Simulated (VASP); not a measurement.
VASP runs on NaI (rock salt) share one base input (PBE GGA, plane waves, VASP's PBE PAW potentials (set 64)) and change the settings named in each case.

File KPOINTS:
```
Automatic mesh
0
Gamma
7 7 7
0 0 0
```

POSCAR:
```
NaI
1
    0.0000000000     3.2350000000     3.2350000000
    3.2350000000     0.0000000000     3.2350000000
    3.2350000000     3.2350000000     0.0000000000
Na I
1 1
Direct
  0.0000000000   0.0000000000   0.0000000000
  0.5000000000   0.5000000000   0.5000000000
```

**INCAR**
```
SYSTEM = NaI
PREC = Accurate
ENCUT = 400
EDIFF = 1E-6
NELM = 100
ALGO = Normal
LREAL = .FALSE.
LASPH = .TRUE.
ISMEAR = 0
SIGMA = 0.05
GGA = PE
LMAXMIX = 4
LWAVE = .FALSE.
LCHARG = .FALSE.
ISIF = 2
```

POTCAR, in this order: Na_pv I (PBE.64 set). Program: vasp_std.

| change | pressure (GPa) | electronic steps |
|---|---|---|
| base run | 0.36 | 11 |
| AMIX = 0.2, BMIX = 1.0, IMIX = 4 | 0.34 | 14 |
| AMIX = 0.05, BMIX = 3.0, IMIX = 1 (not converged) | 1.31 | 100 |
| AMIX = 1.0, BMIX = 1.0, IMIX = 4 | 0.31 | 10 |
| AMIX = 0.2, BMIX = 0.0001, IMIX = 1 | 0.35 | 31 |
| AMIX = 0.6, BMIX = 3.0, IMIX = 1 | 0.36 | 29 |
 Unless said otherwise, spin-orbit coupling is left out, though it shifts the bands of the heavy elements here.

Left out are runs that ran out of time, are held back, or changed the cell or the kind of run, fixed moments of cells without a moment, rows past the twelfth, gaps on odd meshes, pressures of charged cells and columns that move by less than the noise.

The compound is NaI in the rock salt structure. The cell was not relaxed at this level. Mixing settings change only the path to self-consistency, not the converged answer: the spread of 0.31 to 0.36 GPa among the converged runs is what is left of the density's error when the loop stops at this EDIFF.
